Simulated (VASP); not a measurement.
Here is the system:

```xyz
8
Lattice="2.8537 0.0000 0.0000 0.0000 4.0358 0.0000 0.0000 0.0000 26.3622" Properties=species:S:1:pos:R:3 pbc="T T T"
Al     0.0000     0.0000     8.1871
Al     1.4269     2.0179     9.6139
Al     0.0000     0.0000    11.0408
Al     1.4269     2.0179    12.4676
Al     0.0000     0.0000    13.8945
Al     1.4269     2.0179    15.3214
Al     0.0000     0.0000    16.7482
Al     1.4269     2.0179    18.1751
```

Computed with PBE GGA, VASP's PBE PAW potentials (set 64) (plane waves; VASP 6.6.1). Numerical set-up: PREC = Normal, EDIFF = 1E-5, 400 eV cut-off, 10×7×1 Γ-centred mesh, first-order Methfessel-Paxton smearing of 0.10 eV, potentials Al.

Task: The ions are relaxed. What does this cell relax into?

Result: 
```xyz
8
Lattice="2.8537 0.0000 0.0000 0.0000 4.0358 0.0000 0.0000 0.0000 26.3622" Properties=species:S:1:pos:R:3 pbc="T T T"
Al     0.0000     0.0000     8.1111
Al     1.4269     2.0179     9.4358
Al     0.0000     0.0000    10.9561
Al     1.4269     2.0179    12.3730
Al     0.0000     0.0000    13.9892
Al     1.4269     2.0179    15.4061
Al     0.0000     0.0000    16.9264
Al     1.4269     2.0179    18.2511
```

Task: How much energy does the relaxation gain?

Result: The energy (σ→0) changes by -7.3 meV/atom, in 10 ionic steps.

The cell is a thin slab with vacuum, built from Al (fcc): (110) face.
